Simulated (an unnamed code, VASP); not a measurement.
**ZrSe2: VASP beside the unnamed code**

Aim: how closely do two programs agree when they are given the same cell, functional and k mesh? The cell is taken from a series of runs on this material, whose earlier steps may have relaxed, scaled, displaced or heated it; both programs get it as it stands.

Program: the unnamed code. Level of theory: plane waves, with VASP 6.6.1 beside it; PBE. Results are calculated unless marked as measured.

## 1. The structure

The cell holds 3 atoms: 1 Zr and 2 Se. Its edges and angles: a = 3.723 Å, b = 3.780 Å, c = 29.927 Å, α = 90.0°, β = 90.0°, γ = 119.5°. Vacuum lies along c.

## 2. The unnamed code: zone-centre phonons, PBE, pair 1

The unnamed code runs on its PAW soft_1 files.

Second derivatives magnify differences that forces hide, and they need a tight electronic threshold.

input.yaml

```yaml
crystal:
  lattice:
    - [3.7229141534, 0.0, 0.0]
    - [-1.8614570767, 3.2899369724, 0.0]
    - [0.0, 0.0, 29.9272]
  atoms:
    - { symbol: Zr, position: [0.0, 0.0, 0.3341441899] }
    - { symbol: Se, position: [0.3317016758, 0.6634033516, 0.3875862513] }
    - { symbol: Se, position: [0.6682983242, 0.3365966484, 0.2807021285] }
  periodic: [true, true, false]
kpoints:
  mp_grid: { grid: [12, 12, 1] }
hamiltonian:
  xc: pbe
  pseudopotentials: { kind: paw, paw: { folder: soft_1 } }
scf:
  occupations: { method: fixed }
output:
  eigenvalues: true
phonons:
  method: dfpt
```

Run with:

```
$ dft run input.yaml --threads 4 --pin off --max-ram 16384MiB --backend cpu --events-out ev --progress --plain --runs-dir out
```

Numbers of over 12 decimals in the logs are rounded to 6 here.

The program printed:

```text
Warning: crystal.symmetry: narrowed to the stabiliser of the run's FFT grids — unitary ops 4 → 2. A phonons.method: dfpt run fills in the rows of the dynamical matrix that it does not solve by its symmetry operations, which is exact only for operations that map its FFT grids onto themselves: filled in by any other, the frequencies could depend on the order in which like atoms are typed, or, by more than the grids' own error, on where the crystal sits among the grids' points. Excluded: 2 operations. The run can therefore solve more perturbations, solve them on more k-points, or both, and cost more. [rest of the remark cut]
Engine: dft, x86_64-unknown-linux-gnu
Pseudopotentials: kind: paw
Pseudopotential: Zr, paw, valence charge 12, recommended cutoff 420 eV (normal), soft_1/Zr.paw
Pseudopotential: Se, paw, valence charge 16, recommended cutoff 420 eV (normal), soft_1/Se.paw
Functional definition: PBE
  parameter kappa = 0.804
  parameter beta = 0.066725
  exchange = pbe_x(kappa = kappa, mu = beta*pi^2/3)
  correlation = pbe_c(beta = beta)
Crystal: 3 atoms, lattice volume = 366.553 Å³
Basis set: ecut = 420 eV, 7193 PW (Γ), exchange–correlation on 54×54×432 points (8 copies of the dense FFT grid, shifted against one another)
Bands: 27, of which v1, the nominal top of the filled ones, is band 22 counted from 1 (21 counted from 0)
Symmetry: 4 space group operations
k-points: 43 of 144 (irreducible under 2 space group operations, time reversal used)
Non-local potential: Zr, projectors of the file, l = 0: 3, l = 1: 2, l = 2: 2, l = 3: 1
Non-local potential: Se, projectors of the file, l = 0: 2, l = 1: 2, l = 2: 3, l = 3: 1
PAW form: soft (Blöchl's): semilocal exchange-correlation on the pseudo side does not see the compensation charge
PAW one-centre angular grid: Zr, 590 points (default); XC on 64 Gauss nodes
PAW one-centre angular grid: Se, 590 points (default); XC on 64 Gauss nodes
Initial density: superposition of atomic densities (neutral atoms: chi_scale 0, normalization atom)
Initial wavefunctions: pseudopotential atomic-orbital guess
Functional: x = pbe(κ = 0.804, μ = 0.219515), c = pbe(β = 0.066725)
SCF iter   1: F=—  HF=-15126.578332 eV  |F-HF|=—  |Δ(HF+E_count)|=         —  Δρ=1.74e-2  dr2=1.71e0  ethr=3.10e-3  ⟨swp⟩=6.9  Hψ=5122  notcnv=0  defer=121
preconditioner: auto → Resta (q_TF=auto, 1.916 Å⁻¹)  ε∞=1.9  [insulator: Δε(μ)=0.882 eV  Ē_g=8.362 eV  n_scr=20 (ndim 8)  ℏωp=7.8 eV  f_vac=0.763  ε∞_Penn≈1.9  vacuum switching on, ρ_ref=5.1e-3 e/Å³]
SCF iter   2: F=—  HF=-15126.142587 eV  |F-HF|=—  |Δ(HF+E_count)|=   4.36e-1  Δρ=7.44e-3  dr2=3.49e-1  ethr=3.10e-3  ⟨swp⟩=4.1  Hψ=2529  notcnv=0  defer=124
SCF iter   3: F=—  HF=-15126.116695 eV  |F-HF|=—  |Δ(HF+E_count)|=   2.59e-2  Δρ=4.86e-3  dr2=1.65e-1  ethr=7.94e-4  ⟨swp⟩=3.7  Hψ=1860  notcnv=0  defer=129
SCF iter   4: F=—  HF=-15126.094975 eV  |F-HF|=—  |Δ(HF+E_count)|=   2.17e-2  Δρ=1.84e-3  dr2=8.72e-3  ethr=3.74e-4  ⟨swp⟩=3.5  Hψ=1827  notcnv=0  defer=129
SCF iter   5: F=—  HF=-15126.096247 eV  |F-HF|=—  |Δ(HF+E_count)|=   1.27e-3  Δρ=2.81e-4  dr2=2.55e-4  ethr=1.98e-5  ⟨swp⟩=3.0  Hψ=2260  notcnv=0  defer=129
SCF iter   6: F=—  HF=-15126.096315 eV  |F-HF|=—  |Δ(HF+E_count)|=   6.76e-5  Δρ=8.81e-5  dr2=1.49e-5  ethr=5.79e-7  ⟨swp⟩=3.2  Hψ=2214  notcnv=0  defer=129
SCF iter   7: F=—  HF=-15126.096325 eV  |F-HF|=—  |Δ(HF+E_count)|=   1.01e-5  Δρ=1.20e-5  dr2=1.27e-6  ethr=3.38e-8  ⟨swp⟩=3.3  Hψ=2094  notcnv=0  defer=129
SCF iter   8: F=—  HF=-15126.096394 eV  |F-HF|=—  |Δ(HF+E_count)|=   6.97e-5  Δρ=3.07e-6  dr2=3.81e-8  ethr=2.90e-9  ⟨swp⟩=3.0  Hψ=1852  notcnv=0  defer=125
SCF iter   9: F=—  HF=-15126.096394 eV  |F-HF|=—  |Δ(HF+E_count)|=   1.78e-8  Δρ=5.16e-7  dr2=1.70e-9  ethr=8.66e-11  ⟨swp⟩=3.3  Hψ=2426  notcnv=0  defer=124
SCF iter  10: F=-15126.096394 eV  HF=-15126.096394 eV  |F-HF|=1.46e-11  |Δ(HF+E_count)|=  6.98e-10  Δρ=1.12e-7  dr2=5.92e-11  ethr=1.00e-12  ⟨swp⟩=22.4  Hψ=11302  notcnv=0
SCF 1 converged in 10 iterations: F = -15126.096394 eV  dr2 = 5.92e-11
  greatest PAW one-centre occupation: 1.000 electrons in one spin orbital (limit 2), on the Se atom at site 2 (counted from 0), in its partial waves of l = 2
DFPT response loops at Γ: preconditioner auto → none (the input reference at scf.mixing.eps_inf says where Resta's filter doesn't serve); β = 0.50; Broyden in place of MSR1
SCF converged after 10 iterations
Free energy (F): -15126.096394 eV
Harris-Foulkes:  -15126.096394 eV  (|F-HF|=1.46e-11)
Internal energy: -15126.096394 eV  (E = F + TS)
E sigma→0 (E₀):  -15126.096394 eV
Fermi energy:    -5.465945 eV
--- Per-component energies (eV) ---
  E_band       = -1522.497133
  E_kinetic    = 536.807531
  E_local      = -89231.816920  (includes V_loc(G=0)·N_el)
  E_nonlocal   = -636.175325
  E_hartree    = 44321.384933
  E_xc         = -325.663956
  E_vxc        = -364.412748  (∫ρ·V_xc dr)
  E_paw        = -7223.320332  (= ΣΔE_a)
  E_vpaw       = -469.669902  (= ΣTr[D̂ρ^β])
  E_aug_tail   = -0.000783  (compensation charges beyond the density's cutoff)
  E_ewald      = 37432.688458
  E_smearing   = -0.000000  (= −TS)
  E_closure    = -0.000000  (closes the sum)
  Σ components = -15126.096394   (vs F -15126.096394, Δ=0.00e0)
--- Band table (eV; the first three rows and the last of 43) ---
  k-point 0: bands = [... 18 lower, -7.9416, -6.7701, -5.5875, -5.4659, -4.4959, -4.3564, -3.9214, -1.1197, ... 1 higher]
  k-point 1: bands = [... 18 lower, -7.9081, -6.5822, -6.1837, -5.7156, -4.4176, -4.0829, -3.7427, -1.5505, ... 1 higher]
  k-point 2: bands = [... 18 lower, -7.8307, -7.2087, -6.3566, -6.1124, -4.5462, -3.6305, -3.3934, -1.9884, ... 1 higher]
  k-point 42: bands = [... 18 lower, -8.1675, -7.9600, -7.8598, -7.0754, -3.8996, -3.5290, -2.5842, -1.7521, ... 1 higher]
--- Phonons (Γ-DFPT): 9 representative perturbations + reference, on 43 of 144 k-points (Σ response iterations 46) ---
  ASR residual: 1.423e-4 → 0.000e0 eV/Å²; symmetrization residual: 1.034e-5 eV/Å²
  The last average, over the group as it would stand without the narrowing to the FFT grids, took up to 6.353e-6 eV/Å² of the zone centre's force constants
  ASR residual per site (eV/Å²): 1.42e-4 9.17e-5 8.36e-5
  Γ frequencies (cm⁻¹): 0.00 0.00 0.00 94.10 97.03 139.04 139.84 186.25 254.66
  non-analytic LO–TO correction: not included (Born effective charges unavailable; polar crystals: no LO–TO splitting at Γ)
```

Run time: 56 s. Hardware: 4 threads of AMD EPYC 9R45 (Zen 5), shared host; peak memory 1.8 GiB.

[end of part 1 of 3]

[Lines on the potential files, build, host, timing and source positions are cut from VASP's logs without a mark.]

[Logs are printed without paths, hosts, clocks, repeated set-up lines and the standing remarks that a program may print on its own settings, such as how far it seeks lower states.]

[Hosts, paths, dates, database ids (printed as entryN), source tags and the programs' standing remarks are cut or masked in the printed files.]

[VASP runs that did not converge can be left out without a line of their own.]
